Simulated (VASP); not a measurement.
Sn (diamond) is relaxed at rising pressure, each step from the one before. Symmetry mostly holds the structure type, and other phases were not tried. The mesh and the smearing change along the series, which can leave a small step in it.

Input:

```xyz
2
Lattice="0.0000 3.2383 3.2383 3.2383 0.0000 3.2383 3.2383 3.2383 0.0000" Properties=species:S:1:pos:R:3 pbc="T T T"
Sn     0.0000     0.0000     0.0000
Sn     1.6191     1.6191     1.6191
```

Level of theory: LDA (Ceperley-Alder, Perdew-Zunger), VASP's LDA PAW potentials (set 64) (plane waves; VASP). Numerical set-up: 500 eV cut-off, 10×10×10 Γ-centred mesh, first-order Methfessel-Paxton smearing of 0.10 eV (at 10 and 20 GPa an 8×8×8 mesh and Gaussian smearing of 0.05 eV), potentials Sn_d.

| P (GPa) | V (Å³/atom) | H − H(0) (eV/atom) | space group | k-mesh |
|---|---|---|---|---|
| 0 | 33.96 | 0.000 | Fd-3m | 10×10×10 |
| 5 | 31.04 | 1.010 | Fd-3m | 10×10×10 |
| 10 | 29.14 | 1.951 | Fd-3m | 8×8×8 |
| 20 | 26.57 | 3.683 | Fd-3m | 8×8×8 |
| 30 | 24.83 | 5.281 | Fd-3m | 11×11×11 |
| 45 | 22.98 | 7.515 | Fd-3m | 11×11×11 |

Pressures at which the relaxation failed are left out.

This is Sn in the diamond structure, grey tin, stable below 13 °C at ambient pressure. Under pressure real tin takes denser structures, so the compressed rows describe a hypothetical diamond phase held by symmetry.
